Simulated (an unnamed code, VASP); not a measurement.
# H2C18S: VASP beside the unnamed code

```
C S H
1.0
     7.39800    0.00000    0.00000
    -3.69900    6.40686    0.00000
     0.00000    0.00000   12.00000
C S H
18 1 2
Direct
  0.00163 0.00773 0.06574
  0.22527 0.12067 0.06576
  0.00161 0.34101 0.06564
  0.22519 0.45393 0.06578
  0.00160 0.67428 0.06590
  0.22523 0.78730 0.06583
  0.33502 0.00772 0.06568
  0.55859 0.12067 0.06545
  0.33497 0.34100 0.06576
  0.55859 0.45393 0.06576
  0.33495 0.67435 0.06576
  0.55859 0.78736 0.06552
  0.66829 0.00773 0.06527
  0.89189 0.12069 0.06544
  0.66830 0.34100 0.06566
  0.89186 0.45393 0.06575
  0.66828 0.67431 0.06574
  0.89189 0.78726 0.06588
  0.71208 0.02542 0.38232
  0.54340 0.87532 0.32771
  0.84101 0.98054 0.32348
```

Alike in both runs: functional PBEsol; k mesh 2 × 2 × 1; occupations gaussian, width 0.05 eV; no spin polarisation.

The unnamed code relaxed the structure, and its values are those at the end. VASP's run is a single point on that final structure, the one shown.

|  | VASP | unnamed code |
| --- | --- | --- |
| version | VASP 6.6.1 | unnamed code |
| potentials or method | VASP PAW PBE potentials, release 64 (C, S, H) | scalar-relativistic, plane waves, PAW |
| plane-wave cutoff (eV) | 520 | 420 |
| valence electrons in the cell | 80 | 80 |

```csv
,VASP,unnamed code,unnamed code less VASP
rms of the force components (eV/Å),0.016,0.006,-0.0106
```

Caveats: the k mesh is coarse (spacing up to 0.49 Å⁻¹), so the values aren't converged; the PAW data sets were made with another functional, which shifts forces and pressure a little (VASP).

Time and hardware:

- unnamed code: 111 s of wall time on 1 thread (processor not recorded), started by `dft run input.yaml --threads 1 --pin off --max-ram 3072MiB --backend cpu --events-out ev --progress --plain --runs-dir out`.

Each time is that of a single run on a host shared with other jobs, which can slow it. The unnamed code's time covers its whole relaxation, of 17 steps. The unnamed code was a development build.
